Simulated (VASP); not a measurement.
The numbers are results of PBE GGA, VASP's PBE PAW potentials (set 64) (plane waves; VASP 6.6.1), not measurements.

A VASP calculation is set up with these files.

File POSCAR:
```
RuAu2
1
    0.0000000000     3.9687420000     3.9687420000
    3.9687420000     0.0000000000     3.9687420000
    3.9687420000     3.9687420000     0.0000000000
Au Ru
4 2
Direct
  0.1250000000   0.1250000000   0.1250000000
  0.6250000000   0.1250000000   0.1250000000
  0.1250000000   0.6250000000   0.1250000000
  0.1250000000   0.1250000000   0.6250000000
  0.7500000000   0.7500000000   0.7500000000
  0.5000000000   0.5000000000   0.5000000000
```

### INCAR
```
SYSTEM = RuAu2
PREC = Accurate
ENCUT = 300
EDIFF = 1E-6
NELM = 100
ALGO = Normal
LREAL = .FALSE.
LASPH = .TRUE.
ISMEAR = -1
SIGMA = 0.1
GGA = PE
LMAXMIX = 6
LWAVE = .FALSE.
LCHARG = .FALSE.
ISIF = 2
```

KPOINTS:
```
Automatic mesh
0
Gamma
4 4 4
0 0 0
```

POTCAR, in this order: Au Ru_pv (PBE.64 set). Program: vasp_std.

What VASP printed:

**OSZICAR**
```
       N       E                     dE             d eps       ncg     rms          rms(c)
DAV:   1     0.406708232583E+03    0.40671E+03   -0.30002E+04   800   0.107E+03
DAV:   2    -0.133281613403E+02   -0.42004E+03   -0.40792E+03   779   0.315E+02
DAV:   3    -0.272799716903E+02   -0.13952E+02   -0.13523E+02   796   0.538E+01
DAV:   4    -0.274865683166E+02   -0.20660E+00   -0.20566E+00   751   0.642E+00
DAV:   5    -0.274921195941E+02   -0.55513E-02   -0.55489E-02   844   0.102E+00    0.150E+01
DAV:   6    -0.257672245878E+02    0.17249E+01   -0.99538E+00   766   0.188E+01    0.134E+01
DAV:   7    -0.256345849245E+02    0.13264E+00   -0.46038E+00   744   0.103E+01    0.704E+00
DAV:   8    -0.254272321961E+02    0.20735E+00   -0.11934E+00   744   0.674E+00    0.476E+00
DAV:   9    -0.254089810398E+02    0.18251E-01   -0.45939E-02   748   0.126E+00    0.250E-01
DAV:  10    -0.254085381370E+02    0.44290E-03   -0.37958E-03   806   0.278E-01    0.415E-02
DAV:  11    -0.254085748172E+02   -0.36680E-04   -0.12860E-04   730   0.619E-02    0.129E-02
DAV:  12    -0.254085780370E+02   -0.32198E-05   -0.14457E-05   769   0.225E-02    0.583E-03
DAV:  13    -0.254085781634E+02   -0.12641E-06   -0.42151E-07   404   0.380E-03
   1 F= -.25408578E+02 E0= -.25206942E+02  d E =-.403272E+00
```

OUTCAR:
```
------------------------ aborting loop because EDIFF is reached ----------------------------------------
  FORCE on cell =-STRESS in cart. coord.  units (eV):
  Direction    XX          YY          ZZ          XY          YZ          ZX
  --------------------------------------------------------------------------------------
  Total      -12.7671890    -12.7671890    -12.7671890      0.0000000      0.0000000      0.0000000
  in kB     -163.6127981   -163.6127981   -163.6127981      0.0000000      0.0000000      0.0000000
  external PRESSURE =    -163.6127981 kB  Pullay stress =       0.0000000 kB
  volume of cell :      125.02
      direct lattice vectors                 reciprocal lattice vectors
     0.000000000  3.968742000  3.968742000    -0.125984506  0.125984506  0.125984506
     3.968742000  0.000000000  3.968742000     0.125984506 -0.125984506  0.125984506
     3.968742000  3.968742000  0.000000000     0.125984506  0.125984506 -0.125984506
 POSITION                                       TOTAL-FORCE (eV/Angst)
 -----------------------------------------------------------------------------------
      0.99219      0.99219      0.99219         0.000000      0.000000      0.000000
      0.99219      2.97656      2.97656         0.000000      0.000000      0.000000
      2.97656      0.99219      2.97656         0.000000      0.000000      0.000000
      2.97656      2.97656      0.99219         0.000000      0.000000      0.000000
      5.95311      5.95311      5.95311        -0.000000     -0.000000     -0.000000
      3.96874      3.96874      3.96874         0.000000      0.000000      0.000000
 -----------------------------------------------------------------------------------
    total drift:                                0.000000     -0.000000      0.000000
  FREE ENERGIE OF THE ION-ELECTRON SYSTEM (eV)
  ---------------------------------------------------
  free  energy   TOTEN  =       -25.4085781634 eV

  energy  without entropy=      -25.0053059139  energy(sigma->0) =      -25.20694204
```
(Selected blocks of OUTCAR.)

At this cut-off the stress carries a Pulay error, which pulls relaxed volumes low.

The structure was generated: RuAu2 was put into an ordered model structure, which need not be its known phase. The cell was not relaxed at this level. The run is not spin-polarised, so a magnetic state, which may lie lower, was not tried. The k-mesh is coarse (spacing up to 0.34 per Å, 2π included), so the numbers may not be converged in it.
